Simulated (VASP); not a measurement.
These are PBE GGA, VASP's PBE PAW potentials (set 64) (plane waves; VASP 6.6.1) values and carry that method's errors.

The input files of a VASP run:

**POSCAR**
```
ZrSe2
1
    1.8487233356    -3.2020831966    -0.0000000000
    1.8487233356     3.2020831966     0.0000000000
    0.0000000000     0.0000000000     5.8754420303
Zr Se
1 2
Direct
  0.0000000000   0.0000000000   0.0000000000
  0.3333330000   0.6666670000   0.2734317162
  0.6666670000   0.3333330000   0.7265682838
```

**INCAR**
```
PREC = Accurate
LCHARG = .False.
SIGMA = 0.1   # width (eV)
NSW = 40   # most ionic steps
GGA = PE   # PBE
ISMEAR = 1
LASPH = .True.   # aspherical one-centre terms
LMAXMIX = 4
IBRION = 2   # conjugate gradients
ISIF = 3   # ions, shape and volume
PSTRESS = 50
EDIFFG = -0.02
ALGO = Normal
NELM = 100
EDIFF = 1E-6   # SCF stop (eV)
SYSTEM = ZrSe2
ENCUT = 500
LWAVE = .False.
LREAL = .False.   # projection in real space or not
```

**KPOINTS**
```
Automatic
0
G
  10 10 5
0 0 0
```

POTCAR, in this order: Zr_sv Se (PBE.64 set). Program: vasp_std.

Task: What will the output report for the number of irreducible k-points (NKPTS), largest plane-wave count, number of space-group operations, FFT grid (NGX, NGY, NGZ)?

Result: 
The number of irreducible k-points (NKPTS) is 58 and the largest plane-wave count is 1785. The number of space-group operations comes out as 12 and the FFT grid (NGX, NGY, NGZ) is 28 × 28 × 48.

The compound is ZrSe2 in the 1T layered structure. This run relaxes it under an external pressure of 5 GPa. Symmetry was kept, so distortions that lower it aren't found.
